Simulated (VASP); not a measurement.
Input for VASP

POSCAR:
```
TiSe2
1.0
  1.7861142331  -3.0936406722   0.0000000000
  1.7861142331   3.0936406722   0.0000000000
  0.0000000000   0.0000000000   6.2041145693
Ti Se
1 2
Cartesian
  1.7861142331   3.0936406722   6.2041145693
  1.7861142331   1.0312156198   1.5239346157
  1.7861142331  -1.0312156198   4.6801799536
```

KPOINTS:
```
K-points
0
Gamma
 9 9 5
```

**INCAR**
```
! general
SYSTEM  = TiSe2
PREC    = Accurate
ENCUT   = 400
LREAL   = .FALSE.
LASPH   = .TRUE.   ! aspherical one-centre terms

! electronic loop
EDIFF   = 1E-6   ! SCF stop (eV)
NELM    = 100
ALGO    = Normal
LMAXMIX = 4   ! l cut-off of mixed one-centre charges
LMIXTAU = .TRUE.

! smearing
ISMEAR  = 1   ! Methfessel-Paxton
SIGMA   = 0.1   ! width (eV)

! functional
METAGGA = R2SCAN

! ions
IBRION  = 2   ! conjugate gradients
NSW     = 60
ISIF    = 3
EDIFFG  = -0.02

! output
LWAVE   = .FALSE.
LCHARG  = .FALSE.
```

POTCAR, in this order: Ti_sv Se (PBE.64 set). Program: vasp_std.

### Question
Translate this r2SCAN calculation to the unnamed code.

### Answer
One equivalent input (not run):
Unnamed-code input:
```yaml
crystal:
  lattice:
    - [1.7861142, -3.0936407, 0.0000000]
    - [1.7861142, 3.0936407, 0.0000000]
    - [0.0000000, 0.0000000, 6.2041146]
  atoms:
    - { symbol: Ti, position: [0.0000000, 1.0000000, 1.0000000] }
    - { symbol: Se, position: [0.3333330, 0.6666670, 0.2456329] }
    - { symbol: Se, position: [0.6666670, 0.3333330, 0.7543671] }
kpoints:
  mp_grid: { grid: [9, 9, 5] }
hamiltonian:
  xc: r2scan
  pseudopotentials: { kind: paw }
scf:
  occupations: { method: methfessel_paxton, width: 0.1 }
  max_iter: 100
relax:
  max_steps: 60
  f_tol: 0.02
  cell: {}
output: { forces: true, stress: true, eigenvalues: true }
```
The two are equivalent in intent, not identical: each code has its own PAW files, so the cut-off isn't converted (ENCUT is set for VASP's; basis.ecutwfc is left out, and the unnamed code then takes the one that its files recommend); the unnamed code stops its SCF on the density residual and VASP on the energy change (EDIFF).

The compound is TiSe2 in the 1T layered structure. This run relaxes it. Symmetry was kept, so distortions that lower it aren't found. The start is the result of an earlier pass.
